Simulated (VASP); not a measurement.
Given:

```yaml
crystal:
  lattice:
    - [1.88721, -3.26874, 0.00000]
    - [1.88721, 3.26874, 0.00000]
    - [0.00000, 0.00000, 12.06427]
  atoms:
    - { symbol: La, position: [0.00000, 0.00000, 0.50000] }
    - { symbol: La, position: [0.00000, 0.00000, 0.00000] }
    - { symbol: La, position: [0.33333, 0.66667, 0.25000] }
    - { symbol: La, position: [0.66667, 0.33333, 0.75000] }
```

Level of theory: PBE GGA, VASP's PBE PAW potentials (set 64) (plane waves; VASP). Numerical set-up: 480 eV cut-off, 10×10×4 Γ-centred mesh, first-order Methfessel-Paxton smearing of 0.10 eV, potentials La.

Each row applies one change to this cell, which was relaxed at other settings and keeps the small stress of the first row; at a fixed cut-off the stress holds a Pulay part, so it need not integrate to ΔE exactly. Stress is in GPa, positive when the cell is compressed.

```tsv
change	ΔE (meV/atom)	σxx	σyy	σzz	largest shear component, with its sign (GPa)	largest force (eV/Å)
none	0.0	0.11	0.11	0.04	0.00	0.000
atom 1 (La) moved by -0.200 Å along z	9.4	0.09	0.09	0.28	0.00	0.399
isotropic strain of -3.0 %	27.6	2.70	2.70	2.58	0.00	0.000
uniaxial strain of +1.0 % along y	0.2	-0.06	-0.39	-0.06	0.00	0.010
isotropic strain of -2.0 %	[?]	[?]	[?]	[?]	[?]	[?]
atom 4 (La) moved by 0.200 Å along y	[?]	[?]	[?]	[?]	[?]	[?]
biaxial strain of +4.0 % in the yz plane	20.1	-0.97	-2.10	-2.24	0.00	0.033
isotropic strain of +4.0 %	37.5	-2.57	-2.57	-2.56	0.00	0.000
```

**Question.** Fill in the missing entries.

**Answer.** 
- atom 4 (La) moved by 0.200 Å along y, ΔE (meV/atom): 2.9
- atom 4 (La) moved by 0.200 Å along y, σxx: 0.29
- atom 4 (La) moved by 0.200 Å along y, σyy: -0.12
- atom 4 (La) moved by 0.200 Å along y, σzz: 0.02
- atom 4 (La) moved by 0.200 Å along y, largest shear component, with its sign (GPa): 0.00
- atom 4 (La) moved by 0.200 Å along y, largest force (eV/Å): 0.108
- isotropic strain of -2.0 %, ΔE (meV/atom): 12.7
- isotropic strain of -2.0 %, σxx: 1.78
- isotropic strain of -2.0 %, σyy: 1.78
- isotropic strain of -2.0 %, σzz: 1.67
- isotropic strain of -2.0 %, largest shear component, with its sign (GPa): 0.00
- isotropic strain of -2.0 %, largest force (eV/Å): 0.000

Failed runs are left out, and for metals the shear rows, which the mesh's noise covers.

The compound is La in the dhcp structure.
